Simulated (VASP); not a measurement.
```xyz
63
Lattice="7.1466 0.0000 0.0000 0.0000 7.1466 0.0000 0.0000 0.0000 7.1466" Properties=species:S:1:pos:R:3 pbc="T T T"
C      3.5733     0.0000     0.0000
C      4.4700     0.8447     0.9353
C      5.4001     1.7399     0.0458
C      6.2169     2.6583     0.9039
C      5.4044     0.0353     1.7368
C      6.2554     0.8985     2.6785
C      0.0000     0.0000     0.0000
C      0.8933     0.8933     0.8933
C      1.7866     1.7866     0.0000
C      2.7116     2.6589     0.9167
C      3.5936     3.5560    -0.0166
C      4.5145     4.4791     0.9384
C      5.3599     5.3599     0.0000
C      6.2532     6.2532     0.8933
C      1.7866     0.0000     1.7866
C      2.6723     0.8896     2.6673
C      3.5698     1.7401     1.7450
C      5.3832     3.5869     1.7394
C      6.2332     4.4386     2.6354
C      3.5756    -0.0084     3.5280
C      4.4739     0.9237     4.4279
C      5.3376     1.8008     3.5725
C      6.2539     2.6761     4.5061
C      5.3599     0.0000     5.3599
C      6.2532     0.8933     6.2532
C      0.0000     3.5733     0.0000
C      0.8933     4.4666     0.8933
C      1.7866     5.3599     0.0000
C      2.6800     6.2532     0.8933
C      0.0000     1.7866     1.7866
C      0.8933     2.6800     2.6800
C      1.8224     3.5922     1.7369
C      2.7200     4.5087     2.6305
C      3.5876     5.3484     1.7962
C      4.4666     6.2532     2.6800
C      0.0000     0.0000     3.5733
C      0.8933     0.8933     4.4666
C      1.7769     1.8252     3.5434
C      2.6718     2.6948     4.4678
C      4.4357     4.4568     4.4953
C      5.3353     5.3208     3.6164
C      6.2532     6.2532     4.4666
C      1.7866     0.0000     5.3599
C      2.6800     0.8933     6.2532
C      3.5240     1.7376     5.3697
C      4.4666     2.6800     6.2532
C      5.3973     3.6146     5.3268
C      6.2532     4.4666     6.2532
C      0.0000     5.3599     1.7866
C      0.8933     6.2532     2.6800
C      0.0000     3.5733     3.5733
C      0.8933     4.4666     4.4666
C      1.7866     5.3599     3.5733
C      2.6800     6.2532     4.4666
C      0.0000     1.7866     5.3599
C      0.8933     2.6800     6.2532
C      1.7866     3.5733     5.3599
C      2.6800     4.4666     6.2532
C      3.5733     5.3599     5.3599
C      4.4666     6.2532     6.2532
C      0.0000     5.3599     5.3599
C      0.8933     6.2532     6.2532
Mg     3.5566     3.6012     3.5368
```
Cell charge +1.

These are PBE GGA, VASP's PBE PAW potentials (set 64) (plane waves; VASP) values and carry that method's errors. Numerical set-up: PREC = Normal, LREAL = Auto, ISYM = 0, NELECT = 249.0, EDIFF = 1E-5, 400 eV cut-off, 1×1×1 Γ-centred mesh, Gaussian smearing of 0.050 eV, potentials C Mg. Starting moments (MAGMOM): 63*0.0476. The cell's moment is fixed (NUPDOWN = 3): this is a high-spin state, which needn't be the ground state.

The cell is charged, with a uniform compensating background. The supercell is sampled at Γ alone, which is coarse: total energies, pressure and levels can be off, energies of defects by several tenths of an eV.

Problem. The ions are relaxed. Predict the relaxed structure.

Solution. 
```xyz
63
Lattice="7.1466 0.0000 0.0000 0.0000 7.1466 0.0000 0.0000 0.0000 7.1466" Properties=species:S:1:pos:R:3 pbc="T T T"
C      3.5640     7.1393     7.1367
C      4.4573     0.9071     0.9043
C      5.3491     1.8000     0.0069
C      6.2458     2.6976     0.9011
C      5.3487     0.0092     1.7976
C      6.2453     0.9035     2.6954
C      7.1395     0.0064     0.0048
C      0.8791     0.9058     0.9039
C      1.7649     1.7807     7.1402
C      2.6771     2.6859     0.8952
C      3.5705     3.5779     7.1445
C      4.4664     4.4824     0.8859
C      5.3604     5.3825     7.1383
C      6.2456     6.2710     0.9027
C      1.7651     7.1424     1.7788
C      2.6778     0.8976     2.6838
C      3.4780     1.6878     1.6852
C      5.4457     3.6715     1.6860
C      6.2541     4.4768     2.6846
C      3.5709     0.0002     3.5759
C      4.4672     0.8878     4.4807
C      5.4452     1.6887     3.6693
C      6.2540     2.6866     4.4749
C      5.3612     7.1401     5.3801
C      6.2463     0.9048     6.2690
C      0.0024     3.5756     7.1379
C      0.8817     4.4811     0.8853
C      1.7844     5.3606     7.1387
C      2.6688     6.2712     0.8812
C      7.1340     1.8006     1.7987
C      0.8854     2.6890     2.6871
C      1.7745     3.5782     1.7867
C      2.5828     4.5765     2.5925
C      3.5621     5.3775     1.7819
C      4.4586     6.2663     2.6857
C      0.0023     7.1405     3.5731
C      0.8822     0.8876     4.4791
C      1.7758     1.7888     3.5760
C      2.5843     2.5949     4.5743
C      4.5510     4.5773     4.5749
C      5.3520     5.3681     3.5767
C      6.2647     6.2690     4.4828
C      1.7847     7.1405     5.3584
C      2.6690     0.8834     6.2691
C      3.5630     1.7838     5.3755
C      4.4589     2.6881     6.2643
C      5.3519     3.5793     5.3659
C      6.2643     4.4851     6.2673
C      0.0019     5.3777     1.7826
C      0.8809     6.2716     2.6885
C      7.1422     3.5760     3.5740
C      0.8943     4.4644     4.4626
C      1.7829     5.3620     3.5664
C      2.6811     6.2560     4.4632
C      0.0026     1.7848     5.3755
C      0.8814     2.6907     6.2693
C      1.7843     3.5684     5.3592
C      2.6811     4.4655     6.2539
C      3.5724     5.3584     5.3560
C      4.4656     6.2728     6.2706
C      0.0043     5.3595     5.3577
C      0.8915     6.2580     6.2564
Mg     4.0141     3.1337     3.1295
```
Cell charge +1. The cell ends with 3.00 μB, on the first 30 sites 0.02 -0.01 0.01 -0.01 0.01 -0.01 0.00 0.00 0.01 0.01 0.00 0.01 0.03 0.00 0.01 0.01 0.15 0.27 0.01 0.00 0.01 0.27 0.01 0.03 0.00 0.03 0.02 0.00 0.03 0.01 μB.

Problem. How much energy does the relaxation gain?

Solution. The energy (σ→0) changes by -195.2 meV/atom, in 19 ionic steps.

The cell is a supercell with a defect, built from C (diamond): Mg_C-vac_C, charge +1.
